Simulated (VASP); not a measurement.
# MnCo (Pm-3m) in VASP: single point with r2SCAN

Aim: the single point of MnCo with r2SCAN.

Everything below comes from runs of VASP 6.6.1. Logs are shortened: lines on timing, memory, paths and dates and some standing lists are left out, and cuts for length are marked.

## 1. The cell of the first run

It takes space group Pm-3m (No. 221, cubic). The conventional cell has a = 2.753 Å, b = 2.753 Å, c = 2.753 Å, α = 90.00°, β = 90.00°, γ = 90.00°. Within 3.1 Å of Co (site symmetry m-3m) lie 8 Mn at 2.38 Å and 6 Co at 2.75 Å. Mn (site symmetry m-3m) has 8 Co at 2.38 Å and 6 Mn at 2.75 Å within 3.1 Å.

## 2. Single point, r2SCAN

Contents of POSCAR:

```
MnCo
1.0
    2.7528346300      0.0000000000      0.0000000000
    0.0000000000      2.7528346300      0.0000000000
    0.0000000000      0.0000000000      2.7528346300
Co Mn
1 1
Direct
    0.0000000000      0.0000000000      0.0000000000
    0.5000000000      0.5000000000      0.5000000000
```

Contents of INCAR.step1:

```
PREC = Accurate
ENCUT = 660
ISMEAR = 1
SIGMA = 0.1886
LREAL = F
LASPH = T
NELM = 120
NBANDS = 18
GGA = PE
ALGO = Normal
EDIFF = 1E-5
LWAVE = T
LCHARG = F
GGA_COMPAT = F
```

Contents of INCAR.step2:

```
PREC = Accurate
ENCUT = 660
EDIFF = 1E-6
ISMEAR = 1
SIGMA = 0.1886
LREAL = F
LASPH = T
NELM = 120
ALGO = Normal
ISIF = 2
LWAVE = F
LCHARG = T
METAGGA = R2SCAN
LMIXTAU = T
LELF = T
LVHAR = T
NBANDS = 18
ISTART = 1
GGA_COMPAT = F
```

Contents of KPOINTS:

```
regular mesh
0
Gamma
  6 6 6
```

Potentials or basis: VASP PAW PBE potentials, release 64 (Co, Mn_pv).

Started as:

```bash
cat potpaw_PBE.64/Co/POTCAR potpaw_PBE.64/Mn_pv/POTCAR > POTCAR
cp INCAR.step1 INCAR
mpirun -np 1 vasp_std > vasp.out
cp INCAR.step2 INCAR
mpirun -np 1 vasp_std > vasp.out
```

OUTCAR:

```text
PREC = Accurate
   ENCUT = 660
   EDIFF = 1E-6
   ISMEAR = 1
   LREAL = F
   LASPH = T
   NELM = 120
   ISIF = 2
   METAGGA = R2SCAN
   ISTART = 1

 ion  position               nearest neighbor table
   1  0.000  0.000  0.000-   2 2.38   2 2.38   2 2.38   2 2.38   2 2.38   2 2.38   2 2.38   2 2.38

   2  0.500  0.500  0.500-   1 2.38   1 2.38   1 2.38   1 2.38   1 2.38   1 2.38   1 2.38   1 2.38

  LATTYP: Found a simple cubic cell.
 ALAT       =     2.7528346300

  Lattice vectors:

 A1 = (   2.7528346300,   0.0000000000,   0.0000000000)
 A2 = (   0.0000000000,   2.7528346300,   0.0000000000)
 A3 = (   0.0000000000,   0.0000000000,   2.7528346300)

Analysis of symmetry for initial positions (statically):
=====================================================================
 Subroutine PRICEL returns:
 Original cell was already a primitive cell.

 Routine SETGRP: Setting up the symmetry group for a
 simple cubic supercell.

 Subroutine GETGRP returns: Found 48 space group operations
 (whereof 48 operations were pure point group operations)
 out of a pool of 48 trial point group operations.

The static configuration has the point symmetry O_h .

Analysis of symmetry for dynamics (positions and initial velocities):
=====================================================================
 Subroutine PRICEL returns:
 Original cell was already a primitive cell.

 Routine SETGRP: Setting up the symmetry group for a
 simple cubic supercell.

 Subroutine GETGRP returns: Found 48 space group operations
 (whereof 48 operations were pure point group operations)
 out of a pool of 48 trial point group operations.

The dynamic configuration has the point symmetry O_h .

 Subroutine INISYM returns: Found 48 space group operations
 (whereof 48 operations are pure point group operations),
 and found     1 'primitive' translations

----------------------------------------------------------------------------------------

                                     Primitive cell

  volume of cell :      20.8613

  direct lattice vectors                    reciprocal lattice vectors
     2.752834630  0.000000000  0.000000000     0.363261922  0.000000000  0.000000000
     0.000000000  2.752834630  0.000000000     0.000000000  0.363261922  0.000000000
     0.000000000  0.000000000  2.752834630     0.000000000  0.000000000  0.363261922

[... 74 lines left out ...]
   LSORBIT =      F    spin-orbit coupling
   LASPH  =      T    aspherical Exc in radial PAW
   ENCUT  =  660.0 eV  48.51 Ry    6.96 a.u.   5.77  5.77  5.77*2*pi/ulx,y,z
   NELM   =    120;   NELMIN=  2; NELMDL=  0     # of ELM steps
   EDIFF  = 0.1E-05   stopping-criterion for ELM
   LREAL  =      F    real-space projection
   EDIFFG = 0.1E-04   stopping-criterion for IOM
   NSW    =      0    number of steps for IOM
   IBRION =     -1    ionic relax: 0-MD 1-quasi-New 2-CG
   NFREE  =      0    steps in history (QN), initial steepest desc. (CG)
   ISIF   =      2    stress and relaxation
   ISYM   =      2    0-nonsym 1-usesym 2-fastsym
   POTIM  = 0.5000    time-step for ionic-motion
   TEBEG  =    0.0;   TEEND  =   0.0 temperature during run
   PSTRESS=    0.0 pullay stress
   NELECT =      22.0000    total number of electrons
   NUPDOWN=      -1.0000    fix difference up-down
   EMIN   =  10.00;   EMAX   =-10.00  energy-range for DOS
   EFERMI =   0.00;   METHOD = LEGACY
   ISMEAR =     1;   SIGMA  =   0.19  broadening in eV -4-tet -1-fermi 0-gaus
   EFERMI_NEDOS =   21; number of points for ismear=-14 and -15
   IALGO  =     38    algorithm
   IMIX   =      4    mixing-type and parameters
     AMIX     =   0.40;   BMIX     =  1.00
     AMIX_MAG =   1.60;   BMIX_MAG =  1.00
  volume/ion in A,a.u.               =      10.43        70.39
  Fermi-wavevector in a.u.,A,eV,Ry     =   1.666360  3.148965 37.780072  2.776757
  Thomas-Fermi vector in A             =   2.752570
   LORBIT       =      0    0 simple, 1 ext, 2 COOP (PROOUT), +10 PAW based schemes
   METAGGA = R2SCAN    functional components
   LHFCALC =     F    Hartree Fock is set to
   AEXX    =    0.0000 exact exchange contribution
   IVDW    =     0    specifies the selected vdW correction
   LEPSILON=     F    determine dielectric tensor
   LRPA    =     F    only Hartree local field effects (RPA)
 non-spin polarized calculation
 Methfessel and Paxton  Order N= 1 SIGMA  =   0.19
  energy-cutoff  :      660.00
  volume of cell :       20.86
 maximum number of plane-waves:       840
 NGX is ok and might be reduce to    24
   NGX = 11   NGY = 11   NGZ = 11

 number of electron      21.9999991 magnetization

 Free energy of the ion-electron system (eV)
  ---------------------------------------------------
  ext. energy  EPLUGINS =         0.00000000
  ---------------------------------------------------
  free energy    TOTEN  =       -26.46851041 eV

  energy without entropy =      -26.46728054  energy(sigma->0) =      -26.46810045

 E-fermi :  10.8974     XC(G=0): -15.2454

 val. band max:       10.8934899601   @ k =   0.5000   0.1667   0.1667
 cond. band min:      10.9578207941   @ k =   0.0000   0.0000   0.0000
 fundamental gap:      0.0643308340
 Fermi energy:        10.8974182248

 k-point     1 :       0.0000    0.0000    0.0000
  band No.  band energies     occupation
      1     -38.9603      2.00000
      2     -38.9603      2.00000
      3     -38.9603      2.00000
      4       1.4397      2.00000
      5       6.0076      2.00000
      6       6.0076      2.00000
[... 397 lines left out ...]
      5       7.6423      2.00000
      6       7.6423      2.00000
[... 10 lines left out ...]
     17      20.9796      0.00000
     18      20.9796      0.00000

------------------------ aborting loop because EDIFF is reached ----------------------------------------

  FORCE on cell =-STRESS in cart. coord.  units (eV):
  Direction    XX          YY          ZZ          XY          YZ          ZX
  --------------------------------------------------------------------------------------
  -------------------------------------------------------------------------------------
  Total       -0.1842939     -0.1842939     -0.1842939      0.0000000      0.0000000     -0.0000000
  in kB      -14.1540623    -14.1540623    -14.1540623      0.0000000      0.0000000     -0.0000000
  external PRESSURE =     -14.1540623 kB  Pullay stress =       0.0000000 kB

 VOLUME and BASIS-vectors are now :
 -----------------------------------------------------------------------------
  energy-cutoff  :      660.00
  volume of cell :       20.86
      direct lattice vectors                 reciprocal lattice vectors
     2.752834630  0.000000000  0.000000000     0.363261922  0.000000000  0.000000000
     0.000000000  2.752834630  0.000000000     0.000000000  0.363261922  0.000000000
     0.000000000  0.000000000  2.752834630     0.000000000  0.000000000  0.363261922

 POSITION                                       TOTAL-FORCE (eV/Angst)
 -----------------------------------------------------------------------------------
      0.00000      0.00000      0.00000         0.000000      0.000000      0.000000
      1.37642      1.37642      1.37642         0.000000      0.000000      0.000000
 -----------------------------------------------------------------------------------
    total drift:                                0.000000      0.000000     -0.000000

  FREE ENERGIE OF THE ION-ELECTRON SYSTEM (eV)
  ---------------------------------------------------
  free  energy   TOTEN  =       -26.4685104086 eV

  energy  without entropy=      -26.4672805370  energy(sigma->0) =      -26.46810045
```

OSZICAR.step1:

```text
N       E                     dE             d eps       ncg     rms          rms(c)
DAV:   1     0.172875375259E+03    0.17288E+03   -0.13731E+04   736   0.197E+03
DAV:   2    -0.118953367878E+02   -0.18477E+03   -0.17865E+03   720   0.397E+02
DAV:   3    -0.179429787492E+02   -0.60476E+01   -0.59666E+01   752   0.867E+01
DAV:   4    -0.180429452676E+02   -0.99967E-01   -0.99902E-01   858   0.100E+01
DAV:   5    -0.180462130169E+02   -0.32677E-02   -0.32676E-02   890   0.184E+00    0.173E+01
DAV:   6    -0.168174695348E+02    0.12287E+01   -0.23150E+01   760   0.565E+01    0.191E+01
DAV:   7    -0.192671829803E+02   -0.24497E+01   -0.47383E+01   860   0.831E+01    0.222E+01
DAV:   8    -0.153202233506E+02    0.39470E+01   -0.69900E+00   792   0.441E+01    0.382E+00
DAV:   9    -0.152447497667E+02    0.75474E-01   -0.37354E-01  1012   0.678E+00    0.106E+00
DAV:  10    -0.152395463089E+02    0.52035E-02   -0.32084E-02   828   0.296E+00    0.818E-01
DAV:  11    -0.152368313404E+02    0.27150E-02   -0.57700E-03   880   0.117E+00    0.200E-01
DAV:  12    -0.152369114613E+02   -0.80121E-04   -0.55514E-04   782   0.313E-01    0.163E-01
DAV:  13    -0.152367904911E+02    0.12097E-03   -0.21928E-04   864   0.229E-01    0.196E-02
DAV:  14    -0.152367886977E+02    0.17934E-05   -0.13886E-05   390   0.458E-02
   1 F= -.15236789E+02 E0= -.15235279E+02  d E =-.453048E-02
```

Wall time 19 s (1 thread of Intel Xeon 6975P-C (Granite Rapids), shared host); peak memory 0.15 GiB.

Results:

```yaml
Free_energy: -26.4685 eV
Pressure: -1.4 GPa
Band_gap_on_the_k_mesh: zero (bands 11 and 12 overlap by 1.33 eV)
```

Levels at points of the mesh, in eV from the Fermi level:
| k point | band 7 | band 8 | band 9 | band 10 | band 11 | band 12 | band 13 | band 14 | band 15 | band 16 |
| --- | --- | --- | --- | --- | --- | --- | --- | --- | --- | --- |
| (0.00, 0.00, 0.00) | -1.95 | -1.95 | -1.95 | 0.06 | 0.06 | 1.19 | 1.19 | 1.19 | 10.98 | 10.98 |
| (0.50, 0.00, 0.00) | -2.14 | -1.76 | -1.76 | -1.03 | -1.03 | -0.97 | 0.13 | 0.62 | 2.16 | 18.19 |
| (0.50, 0.50, 0.00) | -3.28 | -0.40 | -0.33 | 0.29 | 0.36 | 0.36 | 1.10 | 1.46 | 1.46 | 8.87 |
| (0.50, 0.50, 0.50) | -3.21 | -3.21 | -3.21 | -0.36 | -0.36 | 1.16 | 1.16 | 9.64 | 9.64 | 9.64 |

Caveat: the k points lie up to 0.38 Å⁻¹ apart, too coarse for converged energies and pressures of a metal; the PAW data sets were made with another functional, which shifts forces and pressure a little; the run has no spin polarisation. Spin polarisation is off, so any magnetic state and its effect on volume and gap are missing.
